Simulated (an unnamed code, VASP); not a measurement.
# Te2PtWS2 (1T-PtS2 under 2H-WTe2, AC): VASP beside the unnamed code, part 2 of 2

One calculation is typed for both programs; each brings its own data sets. How far apart do they land? The cell is taken from a series of runs on this material, whose earlier steps may have relaxed, scaled, displaced or heated it; both programs get it as it stands.

VASP 6.6.1 and the unnamed code.

So far: The structure; VASP: single point, PBE with D3(BJ).

**3. The unnamed code: single point, PBE with D3(BJ)**

Level of this step: the unnamed code beside VASP: Kohn-Sham DFT, plane waves, PBE with D3(BJ) (unnamed code).

The unnamed code runs on its default PAW (the set named soft_2) files.

The same cell, functional, mesh and smearing now go to the unnamed code, which takes its cutoff from its data sets.

input.yaml

```yaml
crystal:
  lattice:
    - [3.5291457696, 0.0, 0.0]
    - [-1.7645728848, 3.0563298901, 0.0]
    - [0.0, 0.0, 27.1239718012]
  atoms:
    - { symbol: S, position: [0.6666666667, 0.3333333333, 0.3318098126] }
    - { symbol: Pt, position: [0.0, 0.0, 0.377913363] }
    - { symbol: S, position: [0.3333333333, 0.6666666667, 0.4238795726] }
    - { symbol: Te, position: [0.0, 0.0, 0.5344036912] }
    - { symbol: W, position: [0.6666666667, 0.3333333333, 0.6012259907] }
    - { symbol: Te, position: [0.0, 0.0, 0.6681901874] }
kpoints:
  mp_grid: { grid: [18, 18, 1] }
  band_path:
    path: [[0, 0, 0], [0.5, 0, 0], [0.33333333, 0.33333333, 0], [0, 0, 0]]
    npoints: 16
hamiltonian:
  xc: pbe
  dispersion: d3bj
scf:
  occupations: { method: fermi_dirac, width: 0.02585 }
  convergence: { dr2_threshold: 1.0e-10 }
efield:
  axis: 3
  dipole_correction: true
  ramp_position: 0.97
  ramp_width: 0.06
  amplitude: 0
output:
  dos: { projected: true, e_range: [-6, 5] }
  write_potential: true
  write_density: true
  volumetric_format: npy
  elf: true
```

Launch:

```bash
dft run input.yaml --threads 2 --pin off --max-ram 3072MiB --backend cpu --events-out ev --progress --plain --runs-dir out
```

Numbers of over 12 decimals in the logs are rounded to 6 here.

Output:

```text
Engine: dft, x86_64-unknown-linux-gnu
Pseudopotentials: kind: paw
Pseudopotential: S, paw, valence charge 6, recommended cutoff 420 eV (normal), S.paw
Pseudopotential: Pt, paw, valence charge 18, recommended cutoff 420 eV (normal), Pt.paw
Pseudopotential: Te, paw, valence charge 16, recommended cutoff 420 eV (normal), Te.paw
Pseudopotential: W, paw, valence charge 14, recommended cutoff 420 eV (normal), W.paw
Functional definition: PBE
  parameter kappa = 0.804
  parameter beta = 0.066725
  exchange = pbe_x(kappa = kappa, mu = beta*pi^2/3)
  correlation = pbe_c(beta = beta)
Crystal: 6 atoms, lattice volume = 292.565 Å³
Basis set: ecut = 420 eV, 5689 PW (Γ)
Bands: 46, of which v1, the nominal top of the filled ones, is band 38 counted from 1 (37 counted from 0)
Symmetry: 6 space group operations
Space group: P3m1 (ITA 156), of the structure as read, at distance tolerance 6.6e-5 Å
k-points: 37 of 324 (time reversal used)
Non-local potential: S, projectors of the file, l = 0: 2, l = 1: 2, l = 2: 2
Non-local potential: Pt, projectors of the file, l = 0: 3, l = 1: 2, l = 2: 2, l = 3: 1
Non-local potential: Te, projectors of the file, l = 0: 2, l = 1: 2, l = 2: 2, l = 3: 2
Non-local potential: W, projectors of the file, l = 0: 3, l = 1: 2, l = 2: 2, l = 3: 1
PAW form: soft (Blöchl's): semilocal exchange-correlation on the pseudo side does not see the compensation charge
PAW one-centre angular grid: S, 110 points (default); XC on 64 Gauss nodes
PAW one-centre angular grid: Pt, 590 points (default); XC on 64 Gauss nodes
PAW one-centre angular grid: Te, 590 points (default); XC on 64 Gauss nodes
PAW one-centre angular grid: W, 590 points (default); XC on 64 Gauss nodes
Initial density: superposition of atomic densities (neutral atoms: chi_scale 0, normalization atom), corrected by the library's trained network
Initial wavefunctions: pseudopotential atomic-orbital guess
Functional: x = pbe(κ = 0.804, μ = 0.219515), c = pbe(β = 0.066725)
SCF iter   1: F=—  HF=-38675.530281 eV  |F-HF|=—  |Δ(HF+E_count)|=         —  Δρ=2.90e-3  dr2=2.66e-1  ethr=1.77e-3  p=0.081 e·Å  D=5.04e-2 V/Å  ΔV_dip=-1.37 eV  dr2_dipole=1.35e-1  V_vac-E_F(+/−)=4.07/5.44 eV  ⟨swp⟩=11.6  Hψ=8331  notcnv=0
efield: sawtooth ramp at fractional position 0.9700 (set: `efield.ramp_position`, or a place that a band, a saddle search or an elastic batch's reference lends), width 0.0600; the density the first Hamiltonian is built on has a dipole p = 0.081 e·Å; the dipole correction subtracts the counter field D = 5.04e-2 V/Å, which shifts the + side's vacuum level by -1.37 eV against the − side's; the planar-averaged density in the ramp window peaks in size at 2.1e-5 e/Å³
preconditioner: auto → Resta (q_TF=auto, 2.179 Å⁻¹)  ε∞=3.9  [insulator: Δε(μ)=1.080 eV  Ē_g=8.030 eV  σ=0.026 eV  W_gap=1.00  n_scr=60 (ndim 8)  ℏωp=13.7 eV  f_vac=0.540  D(μ)=0.00/eV (n_scr^D=0)  ε∞_Penn≈3.9  vacuum switching on, ρ_ref=4.7e-3 e/Å³]
SCF iter   2: F=—  HF=-38675.521125 eV  |F-HF|=—  |Δ(HF+E_count)|=   9.16e-3  Δρ=3.34e-3  dr2=2.27e-1  ethr=3.49e-4  p=-0.004 e·Å  D=-2.18e-3 V/Å  ΔV_dip=0.06 eV  dr2_dipole=8.75e-2  V_vac-E_F(+/−)=4.78/4.72 eV  ⟨swp⟩=3.1  Hψ=2495  notcnv=0  defer=104
SCF iter   3: F=—  HF=-38675.500676 eV  |F-HF|=—  |Δ(HF+E_count)|=   2.04e-2  Δρ=1.29e-3  dr2=1.67e-2  ethr=2.99e-4  p=0.035 e·Å  D=2.14e-2 V/Å  ΔV_dip=-0.58 eV  dr2_dipole=4.57e-3  V_vac-E_F(+/−)=4.43/5.01 eV  ⟨swp⟩=2.7  Hψ=2245  notcnv=0  defer=87
SCF iter   4: F=—  HF=-38675.500081 eV  |F-HF|=—  |Δ(HF+E_count)|=   5.95e-4  Δρ=7.81e-4  dr2=1.35e-2  ethr=2.19e-5  p=0.019 e·Å  D=1.17e-2 V/Å  ΔV_dip=-0.32 eV  dr2_dipole=3.19e-4  V_vac-E_F(+/−)=4.47/4.79 eV  ⟨swp⟩=2.3  Hψ=2451  notcnv=0  defer=87
SCF iter   5: F=—  HF=-38675.499167 eV  |F-HF|=—  |Δ(HF+E_count)|=   9.14e-4  Δρ=3.12e-4  dr2=7.05e-4  ethr=1.77e-5  p=0.018 e·Å  D=1.11e-2 V/Å  ΔV_dip=-0.30 eV  dr2_dipole=1.46e-4  V_vac-E_F(+/−)=4.50/4.80 eV  ⟨swp⟩=1.3  Hψ=1982  notcnv=0  defer=87
SCF iter   6: F=—  HF=-38675.499222 eV  |F-HF|=—  |Δ(HF+E_count)|=   5.51e-5  Δρ=1.64e-4  dr2=5.05e-4  ethr=9.28e-7  p=0.022 e·Å  D=1.35e-2 V/Å  ΔV_dip=-0.37 eV  dr2_dipole=1.24e-4  V_vac-E_F(+/−)=4.46/4.82 eV  ⟨swp⟩=2.5  Hψ=2401  notcnv=0  defer=87
SCF iter   7: F=—  HF=-38675.499162 eV  |F-HF|=—  |Δ(HF+E_count)|=   6.08e-5  Δρ=7.07e-5  dr2=8.66e-5  ethr=6.64e-7  p=0.021 e·Å  D=1.27e-2 V/Å  ΔV_dip=-0.35 eV  dr2_dipole=2.33e-5  V_vac-E_F(+/−)=4.46/4.81 eV  ⟨swp⟩=2.0  Hψ=1705  notcnv=0  defer=87
SCF iter   8: F=—  HF=-38675.499152 eV  |F-HF|=—  |Δ(HF+E_count)|=   9.76e-6  Δρ=3.32e-5  dr2=9.94e-6  ethr=1.14e-7  p=0.020 e·Å  D=1.23e-2 V/Å  ΔV_dip=-0.33 eV  dr2_dipole=9.62e-7  V_vac-E_F(+/−)=4.46/4.80 eV  ⟨swp⟩=2.0  Hψ=2036  notcnv=0  defer=87
SCF iter   9: F=—  HF=-38675.499144 eV  |F-HF|=—  |Δ(HF+E_count)|=   8.06e-6  Δρ=1.13e-5  dr2=1.19e-6  ethr=1.31e-8  p=0.020 e·Å  D=1.22e-2 V/Å  ΔV_dip=-0.33 eV  dr2_dipole=3.08e-7  V_vac-E_F(+/−)=4.46/4.79 eV  ⟨swp⟩=2.0  Hψ=2249  notcnv=0  defer=87
SCF iter  10: F=—  HF=-38675.499323 eV  |F-HF|=—  |Δ(HF+E_count)|=   1.80e-4  Δρ=7.71e-6  dr2=5.21e-7  ethr=1.56e-9  p=0.020 e·Å  D=1.22e-2 V/Å  ΔV_dip=-0.33 eV  dr2_dipole=5.83e-12  V_vac-E_F(+/−)=4.46/4.79 eV  ⟨swp⟩=2.0  Hψ=2434  notcnv=0  defer=87
SCF iter  11: F=—  HF=-38675.499323 eV  |F-HF|=—  |Δ(HF+E_count)|=   1.57e-8  Δρ=3.05e-6  dr2=1.26e-7  ethr=6.86e-10  p=0.020 e·Å  D=1.22e-2 V/Å  ΔV_dip=-0.33 eV  dr2_dipole=4.90e-8  V_vac-E_F(+/−)=4.46/4.79 eV  ⟨swp⟩=2.0  Hψ=1996  notcnv=0  defer=87
SCF iter  12: F=—  HF=-38675.499323 eV  |F-HF|=—  |Δ(HF+E_count)|=   1.34e-9  Δρ=1.48e-6  dr2=2.31e-8  ethr=1.65e-10  p=0.020 e·Å  D=1.22e-2 V/Å  ΔV_dip=-0.33 eV  dr2_dipole=8.10e-9  V_vac-E_F(+/−)=4.46/4.79 eV  ⟨swp⟩=2.0  Hψ=1908  notcnv=0  defer=87
SCF iter  13: F=—  HF=-38675.499323 eV  |F-HF|=—  |Δ(HF+E_count)|=   3.62e-9  Δρ=5.89e-7  dr2=3.16e-9  ethr=3.04e-11  p=0.020 e·Å  D=1.22e-2 V/Å  ΔV_dip=-0.33 eV  dr2_dipole=1.79e-10  V_vac-E_F(+/−)=4.46/4.79 eV  ⟨swp⟩=2.0  Hψ=2192  notcnv=0  defer=87
SCF iter  14: F=—  HF=-38675.499323 eV  |F-HF|=—  |Δ(HF+E_count)|=   1.08e-9  Δρ=3.58e-7  dr2=1.99e-9  ethr=4.15e-12  p=0.020 e·Å  D=1.22e-2 V/Å  ΔV_dip=-0.33 eV  dr2_dipole=4.40e-11  V_vac-E_F(+/−)=4.46/4.79 eV  ⟨swp⟩=2.0  Hψ=2278  notcnv=0  defer=87
SCF iter  15: F=-38675.499323 eV  HF=-38675.499323 eV  |F-HF|=8.00e-11  |Δ(HF+E_count)|=  5.82e-11  Δρ=9.83e-8  dr2=3.67e-11  ethr=1.00e-12  p=0.020 e·Å  D=1.22e-2 V/Å  ΔV_dip=-0.33 eV  dr2_dipole=8.06e-13  V_vac-E_F(+/−)=4.46/4.79 eV  ⟨swp⟩=11.5  Hψ=5694  notcnv=0
SCF 1 converged in 15 iterations: F = -38675.499323 eV  dr2 = 3.67e-11
  greatest PAW one-centre occupation: 1.000 electrons in one spin orbital (limit 2), on the Pt atom at site 1 (counted from 0), in its partial waves of l = 0
NSCF: frozen V_eff on 49 k-points
efield: sawtooth ramp at fractional position 0.9700 (kept from the solve that this one continues, or follows in the run), width 0.0600; the density the first Hamiltonian is built on has a dipole p = 0.020 e·Å; the dipole correction subtracts the counter field D = 1.22e-2 V/Å, which shifts the + side's vacuum level by -0.33 eV against the − side's; the planar-averaged density in the ramp window peaks in size at 3.8e-6 e/Å³
WARN: The output density's exchange-correlation potential varies sharply where the density is thin. Do not read a vacuum level from v_tot or v_xc, or from such a field of the output density. On a cell that repeats whose density bears no net charge and no dipole along the vacuum's axis use v_es (v_loc + v_h of the components); under efield.dipole_correction with no amplitude use v_es + v_field, which holds any externa [...]
SCF converged after 15 iterations
Free energy (F): -38675.499323 eV
Harris-Foulkes:  -38675.499323 eV  (|F-HF|=8.00e-11)
Internal energy: -38675.499321 eV  (E = F + TS)
E sigma→0 (E₀):  -38675.499322 eV
Entropy (-TS):   -0.000003 eV (-0.000 meV/atom)
Fermi energy:    2.961070 eV
Dipole field:    D = 0.012191 V/Å  (p = 0.019711 e·Å, saw-weighted, corrected)
Work function:   Φ+ = 4.4603 eV   Φ− = 4.7910 eV
Levels:          The Fermi level and band energies are counted from a zero that moves with the ramp; work functions are not
--- Per-component energies (eV) ---
  E_band       = -1640.920492
  E_kinetic    = 1663.713450
  E_local      = -81168.320878  (includes V_loc(G=0)·N_el)
  E_nonlocal   = -362.974427
  E_hartree    = 40168.490636
  E_xc         = -971.895628
  E_vxc        = -925.431856  (∫ρ·V_xc dr)
  E_paw        = -28542.372852  (= ΣΔE_a)
  E_vpaw       = -1184.558707  (= ΣTr[D̂ρ^β])
  E_aug_tail   = -0.000196  (compensation charges beyond the density's cutoff)
  E_efield     = 0.000120  (sawtooth field / dipole correction)
  E_vefield    = -0.328862  (∫n·V_field dr)
  E_ewald      = 30540.259507
  E_disp       = -2.399054  (pairwise vdW)
  E_smearing   = -0.000003  (= −TS)
  E_closure    = -0.000000  (closes the sum)
  Σ components = -38675.499323   (vs F -38675.499323, Δ=0.00e0)
--- Band table (eV; the first three rows and the last of 37) ---
  k-point 0: bands = [... 34 lower, 1.4110, 1.8643, 1.8643, 2.4943, 4.6051, 4.6051, 5.8657, 5.8657, ... 4 higher]
  k-point 1: bands = [... 34 lower, 1.3992, 1.7963, 1.9050, 2.5056, 4.3980, 4.5484, 5.6906, 5.8597, ... 4 higher]
  k-point 2: bands = [... 34 lower, 1.3730, 1.6136, 1.9341, 2.4819, 3.9430, 4.4098, 5.2995, 5.4009, ... 4 higher]
  k-point 36: bands = [... 34 lower, 0.6369, 0.7033, 0.8653, 2.7535, 3.4713, 3.5143, 3.8807, 4.9415, ... 4 higher]
```

It took 53 s on 2 threads of Intel Xeon at 2.70GHz, shared host; peak memory 0.9 GiB.

The column dr2 measures how far the density is from self-consistency, as an energy; F and HF (Harris–Foulkes) agree once it is small.

**4. Side by side**

Known differences besides the potentials themselves: the data sets hold 76 valence electrons in the unnamed code (on its default PAW (the set named soft_2) files) and 40 in VASP; the cutoff is 420 eV in the unnamed code and 520 eV in VASP. Total energies have different zeros and are not compared.

Compared:

```csv
quantity,unnamed code,VASP,difference
gap on the k mesh (eV),0.456,0.472,-0.016
```

A gap on the mesh is an upper bound, since the band edges may lie between its points; neither run holds spin-orbit coupling, which can move the band edges of a compound of Pt. Where the cell holds vacuum, a pressure given here is an average over it and none of the material.

**5. Results**

```json
{
 "difference in gap on the k mesh (single point, PBE with D3(BJ))": "-0.016 eV"
}
```

**Reading.** The difference in gap on the k mesh is -0.016 eV (single point, PBE with D3(BJ)), within the 0.08 eV picked in this series as the mark of a large difference. The data sets hold unlike numbers of valence electrons (76 in the unnamed code and 40 in VASP), so part of the differences may come from the potentials. Such differences can come from data sets, numerical settings and the points named under the comparisons, not from the functional's error against experiment.

[Lines on the potential files, build, host, timing and source positions are cut from VASP's logs without a mark.]

[Logs are printed without paths, hosts, clocks, repeated set-up lines and the standing remarks that a program may print on its own settings, such as how far it seeks lower states.]

[Hosts, paths, dates, database ids (printed as entryN), source tags and the programs' standing remarks are cut or masked in the printed files.]

[VASP runs that did not converge can be left out without a line of their own.]
